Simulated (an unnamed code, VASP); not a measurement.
# ZrSi: VASP beside the unnamed code

Aim: how closely do two programs agree when they are given the same cell, functional and k mesh? The cell is generated by rule, not measured, and may not be a known phase. The cell is taken from a series of runs on this material, whose earlier steps may have relaxed, scaled, displaced or heated it; both programs get it as it stands.

Program: the unnamed code. Level of theory: plane waves, with VASP 6.6.1 beside it; PBEsol. Results are calculated unless marked as measured.

### 1. Set-up

The structure is hexagonal, space group P6_3/mmc (No. 194). Conventional cell: a = 4.585 Å, b = 4.585 Å, c = 5.246 Å, α = 90.00°, β = 90.00°, γ = 120.00°. Nearest to Zr lie 5 Si at 2.62 to 2.65 Å. Nearest to Si lie 5 Zr at 2.62 to 2.65 Å. Farther neighbours are not listed.

Coordinates:

```cif
data_structure
_symmetry_space_group_name_H-M 'P 1'
_symmetry_Int_Tables_number 1
_cell_length_a 4.5853
_cell_length_b 4.5853
_cell_length_c 5.2455
_cell_angle_alpha 90.000
_cell_angle_beta 90.000
_cell_angle_gamma 120.000
_cell_volume 95.51
loop_
_atom_site_label
_atom_site_type_symbol
_atom_site_fract_x
_atom_site_fract_y
_atom_site_fract_z
_atom_site_occupancy
Zr1 Zr 0.33333 0.66667 0.25000 1
Zr2 Zr 0.66667 0.33333 0.75000 1
Si3 Si 0.66667 0.33333 0.25000 1
Si4 Si 0.33333 0.66667 0.75000 1
```

### 2. VASP: relaxation of cell and atoms, PBEsol, pair 1

The relaxed volume is the usual yardstick between codes: in a stiff, nearly cubic crystal its relative difference is about their pressure difference at one cell divided by the bulk modulus.

Lines of VASP's logs that name or quote its potential files are left out.

File INCAR:

```
SYSTEM = ZrSi
PREC = Accurate
ENCUT = 500
EDIFF = 1E-07
NELM = 120
ISMEAR = 1
SIGMA = 0.15
LREAL = .FALSE.
ALGO = Normal
GGA = PS
NBANDS = 22
LASPH = .TRUE.
LORBIT = 11
LWAVE = .FALSE.
LCHARG = .FALSE.
ISIF = 3
IBRION = 2
NSW = 80
EDIFFG = -0.005
GGA_COMPAT = .FALSE.
NELMIN = 4
KPAR = 2
```

File POSCAR:

```
ZrSi
1.0
    4.5852910000     -0.0000030000      0.0000000000
   -2.2926430000      3.9709800000      0.0000000000
    0.0000000000      0.0000000000      5.2455270000
Zr Si
2 2
Direct
    0.3333334060      0.6666666667      0.2500000477
    0.6666668121      0.3333333333      0.7499999523
    0.6666668121      0.3333333333      0.2500000477
    0.3333334060      0.6666666667      0.7499999523
```

File KPOINTS:

```
Automatic mesh
0
Gamma
12 12 6
0 0 0
```

The projector-augmented-wave data sets are Zr_sv and Si (PBE family, release 64).

On the command line:

```bash
$ mpirun -np 2 vasp_std
```

Numbers of over 12 decimals in the logs are rounded to 6 here.

The log of the run:

```text
[banner, memory and clock lines left out]
running    2 mpi-ranks, on    1 nodes
 distrk:  each k-point on    1 cores,    2 groups
 distr:  one band on    1 cores,    1 groups

 POSCAR found type information on POSCAR ZrSi
 POSCAR found :  2 types and       4 ions
|                                                                             |
|               ----> ADVICE to this user running VASP <----                  |
|                                                                             |
|     You enforced a specific xc type in the INCAR file but a different       |
|     [... a line on the potential file left out ...]
|     I HOPE YOU KNOW WHAT YOU ARE DOING!                                     |
|                                                                             |

 LDA part: xc-table for (Slater+PW92), standard interpolation
 POSCAR, INCAR and KPOINTS ok, starting setup
 FFT: planning ... GRIDC
 FFT: planning ... GRID_SOFT
 FFT: planning ... GRID
 WAVECAR not read
 entering main loop
       N       E                     dE             d eps       ncg     rms          rms(c)
DAV:   1     0.242916450228E+03    0.24292E+03   -0.15481E+04  3368   0.130E+03
DAV:   2    -0.123577829888E+02   -0.25527E+03   -0.24481E+03  3942   0.351E+02
DAV:   3    -0.321741967915E+02   -0.19816E+02   -0.19400E+02  6186   0.723E+01
DAV:   4    -0.332262351278E+02   -0.10520E+01   -0.10496E+01  4574   0.164E+01
DAV:   5    -0.332790628114E+02   -0.52828E-01   -0.52823E-01  5234   0.266E+00    0.192E+01
DAV:   6    -0.307234159880E+02    0.25556E+01   -0.79035E+00  4032   0.140E+01    0.678E+00
DAV:   7    -0.306426042463E+02    0.80812E-01   -0.12620E+00  5404   0.481E+00    0.251E+00
DAV:   8    -0.306266348981E+02    0.15969E-01   -0.11823E-01  4214   0.221E+00    0.918E-01
DAV:   9    -0.306251023466E+02    0.15326E-02   -0.14335E-02  4888   0.757E-01    0.166E-01
DAV:  10    -0.306251064184E+02   -0.40718E-05   -0.64590E-04  4354   0.161E-01    0.685E-02
DAV:  11    -0.306251352566E+02   -0.28838E-04   -0.14076E-04  4424   0.824E-02    0.262E-02
DAV:  12    -0.306251352807E+02   -0.24054E-07   -0.79138E-06  4254   0.196E-02    0.274E-03
DAV:  13    -0.306251354289E+02   -0.14825E-06   -0.43920E-07  3734   0.402E-03    0.117E-03
DAV:  14    -0.306251353993E+02    0.29588E-07   -0.91472E-08  3088   0.214E-03
   1 F= -.30625135E+02 E0= -.30625304E+02  d E =-.306251E+02
 curvature:   0.00 expect dE= 0.000E+00 dE for cont linesearch  0.000E+00
 trial: gam= 0.00000 g(F)=  0.149E-39 g(S)=  0.275E-03 ort = 0.000E+00 (trialstep = 0.100E+01)
 search vector abs. value=  0.275E-03
 bond charge predicted
       N       E                     dE             d eps       ncg     rms          rms(c)
DAV:   1    -0.306271159714E+02   -0.19805E-02   -0.67187E-02  3662   0.223E+00    0.447E-01
DAV:   2    -0.306254852900E+02    0.16307E-02   -0.77263E-03  4210   0.662E-01    0.147E-01
DAV:   3    -0.306251055179E+02    0.37977E-03   -0.18389E-03  5530   0.279E-01    0.755E-02
DAV:   4    -0.306251197026E+02   -0.14185E-04   -0.16158E-04  4932   0.665E-02    0.246E-02
DAV:   5    -0.306251307592E+02   -0.11057E-04   -0.96644E-05  5706   0.501E-02    0.218E-02
DAV:   6    -0.306251343354E+02   -0.35762E-05   -0.71174E-06  5504   0.167E-02    0.752E-03
DAV:   7    -0.306251339286E+02    0.40683E-06   -0.21440E-06  5460   0.644E-03    0.258E-03
DAV:   8    -0.306251337284E+02    0.20024E-06   -0.12272E-07  3086   0.269E-03    0.797E-04
DAV:   9    -0.306251336578E+02    0.70549E-07   -0.15161E-08  2530   0.135E-03
   2 F= -.30625134E+02 E0= -.30625300E+02  d E =0.174154E-05
 trial-energy change:    0.000002  1 .order    0.000001   -0.000275    0.000278
 step:   0.4963(harm=  0.4980)  dis= 0.00000  next Energy=   -30.625204 (dE=-0.683E-04)
 bond charge predicted
       N       E                     dE             d eps       ncg     rms          rms(c)
DAV:   1    -0.306257051092E+02   -0.57138E-03   -0.17048E-02  3548   0.112E+00    0.226E-01
DAV:   2    -0.306252838335E+02    0.42128E-03   -0.19435E-03  4058   0.332E-01    0.740E-02
DAV:   3    -0.306251861536E+02    0.97680E-04   -0.47312E-04  5392   0.141E-01    0.385E-02
DAV:   4    -0.306251932999E+02   -0.71463E-05   -0.41982E-05  4636   0.340E-02    0.123E-02
DAV:   5    -0.306251993302E+02   -0.60303E-05   -0.24668E-05  5694   0.254E-02    0.110E-02
DAV:   6    -0.306252029341E+02   -0.36039E-05   -0.18120E-06  5000   0.844E-03    0.369E-03
DAV:   7    -0.306252036210E+02   -0.68685E-06   -0.56004E-07  5056   0.335E-03    0.127E-03
DAV:   8    -0.306252037330E+02   -0.11207E-06   -0.31845E-08  2386   0.131E-03    0.416E-04
DAV:   9    -0.306252037799E+02   -0.46914E-07   -0.85131E-09  2146   0.838E-04
   3 F= -.30625204E+02 E0= -.30625371E+02  d E =-.683806E-04
 curvature:  -0.25 expect dE=-0.173E-05 dE for cont linesearch -0.103E-07
 trial: gam= 0.01299 g(F)=  0.983E-41 g(S)=  0.695E-05 ort = 0.337E-05 (trialstep = 0.899E+00)
 search vector abs. value=  0.708E-05
 reached required accuracy - stopping structural energy minimisation
```

OUTCAR, selected parts (step 2):

```text
ion  position               nearest neighbor table
   1  0.333  0.667  0.250-   4 2.62   4 2.62   3 2.65   3 2.65   3 2.65   2 3.73   2 3.73   2 3.73
                             2 3.73   2 3.73   2 3.73
   2  0.667  0.333  0.750-   3 2.62   3 2.62   4 2.65   4 2.65   4 2.65   1 3.73   1 3.73   1 3.73
                             1 3.73   1 3.73   1 3.73
   3  0.667  0.333  0.250-   2 2.62   2 2.62   1 2.65   1 2.65   1 2.65
   4  0.333  0.667  0.750-   1 2.62   1 2.62   2 2.65   2 2.65   2 2.65

  LATTYP: Found a hexagonal cell.
 ALAT       =     4.5852910000
 C/A-ratio  =     1.1439899889

 Subroutine GETGRP returns: Found 24 space group operations
 (whereof 12 operations were pure point group operations)

The static configuration has the point symmetry D_3d.
 The point group associated with its full space group is D_6h.

 Found     76 irreducible k-points:

   k-points           NKPTS =     76   k-points in BZ     NKDIM =     76   number of bands    NBANDS=     22

   dimension x,y,z NGX =    36 NGY =   36 NGZ =   40
   dimension x,y,z NGXF=    72 NGYF=   72 NGZF=   80

   ENCUT  =  500.0 eV  36.75 Ry    6.06 a.u.   8.36  8.36  9.56*2*pi/ulx,y,z

   NELECT =      32.0000    total number of electrons

 k-points in reciprocal lattice and weights: Automatic mesh
   0.00000000  0.00000000  0.00000000       0.001
   0.08333333 -0.00000000  0.00000000       0.007
   0.16666667 -0.00000000  0.00000000       0.007
   0.25000000 -0.00000000  0.00000000       0.007
   0.33333333 -0.00000000  0.00000000       0.007
   0.41666667 -0.00000000  0.00000000       0.007
   0.50000000 -0.00000000  0.00000000       0.003
   0.08333333  0.08333333  0.00000000       0.007
   0.16666667  0.08333333  0.00000000       0.014
[...]
0.33333333  0.25000000  0.50000000       0.014
   0.33333333  0.33333333  0.50000000       0.002

 average (electrostatic) potential at core
       1 -77.4050       2 -77.4050       3 -81.9546       4 -81.9546

 E-fermi :   5.6547

 k-point     1 :       0.0000    0.0000    0.0000
  band No.  band energies     occupation
    ...
     11       4.1223      2.00000
     12       4.1223      2.00000
     13       4.3196      2.00000
     14       4.3196      2.00000
     15       4.3667      2.00000
     16       5.9618     -0.01367
     17       5.9618     -0.01367
     18       6.8188     -0.00000
     19       8.4680     -0.00000
     20       8.4680     -0.00000
    ...

 k-point     2 :       0.0833   -0.0000    0.0000
  band No.  band energies     occupation
    ...
     11       4.0660      2.00000
     12       4.1400      2.00000
     13       4.2601      2.00000
     14       4.3629      2.00000
     15       4.4116      2.00000
     16       5.8637     -0.06400
     17       5.9117     -0.03590
     18       6.9236     -0.00000
     19       8.5344     -0.00000
     20       8.5409     -0.00000
    ...

 k-point     3 :       0.1667   -0.0000    0.0000
  band No.  band energies     occupation
    ...
     12       4.2157      2.00000
     13       4.2168      2.00000
     14       4.3564      2.00000
     15       4.6555      2.00000
     16       5.6248      1.32930
     17       5.7866     -0.01541
     18       7.1465     -0.00000
     19       8.6909      0.00000
     20       8.7032      0.00000
     21       9.0831      0.00000
    ...

  Total        0.0121376      0.0121376     -0.0167721     -0.0000000     -0.0000000      0.0000000
  in kB        0.2032879      0.2032879     -0.2809098     -0.0000000     -0.0000000      0.0000000
  external PRESSURE =       0.0418887 kB  Pullay stress =       0.0000000 kB

  energy-cutoff  :      500.00
  volume of cell :       95.66
      direct lattice vectors                 reciprocal lattice vectors
     4.587495936 -0.000003001 -0.000000000     0.217983927  0.125852894  0.000000000
    -2.293745467  3.972889531  0.000000000     0.000000165  0.251706062 -0.000000000
    -0.000000000  0.000000000  5.248654904    -0.000000000 -0.000000000  0.190525005

 POSITION                                       TOTAL-FORCE (eV/Angst)
 -----------------------------------------------------------------------------------
      0.00000      2.64859      1.31216         0.000000     -0.000000      0.000000
      2.29375      1.32429      3.93649        -0.000000      0.000000     -0.000000
      2.29375      1.32429      1.31216         0.000000      0.000000      0.000000
      0.00000      2.64859      3.93649        -0.000000      0.000000     -0.000000
 -----------------------------------------------------------------------------------
    total drift:                               -0.001218      0.000080      0.000194

  FREE ENERGIE OF THE ION-ELECTRON SYSTEM (eV)
  ---------------------------------------------------
  free  energy   TOTEN  =       -30.6252037799 eV

  energy  without entropy=      -30.6257064345  energy(sigma->0) =      -30.62537133

 reached required accuracy - stopping structural energy minimisation

 total charge
# of ion       s       p       d       tot
------------------------------------------
    1        2.174   5.976   1.664   9.814
    2        2.174   5.976   1.664   9.814
    3        0.805   0.963   0.000   1.767
    4        0.805   0.963   0.000   1.767
--------------------------------------------------
tot          5.957  13.878   3.329  23.163

[... 3 further parts left out ...]
```

CONTCAR:

```
ZrSi
   1.00000000000000
     4.5874959360993932   -0.0000030014970728   -0.0000000000000000
    -2.2937454668946797    3.9728895314391273    0.0000000000000000
    -0.0000000000000000    0.0000000000000000    5.2486549040913255
  Zr              Si
     2     2
Direct
     0.3333334060000013    0.6666666667000030    0.2500000476999986
     0.6666668120999972    0.3333333332999970    0.7499999523000014
     0.6666668120999972    0.3333333332999970    0.2500000476999986
     0.3333334060000013    0.6666666667000030    0.7499999523000014
```

(Part 1 of 3 ends here.)

[Lines on the potential files, build, host, timing and source positions are cut from VASP's logs without a mark.]

[Logs are printed without paths, hosts, clocks, repeated set-up lines and the standing remarks that a program may print on its own settings, such as how far it seeks lower states.]

[Hosts, paths, dates, database ids (printed as entryN), source tags and the programs' standing remarks are cut or masked in the printed files.]

[VASP runs that did not converge can be left out without a line of their own.]
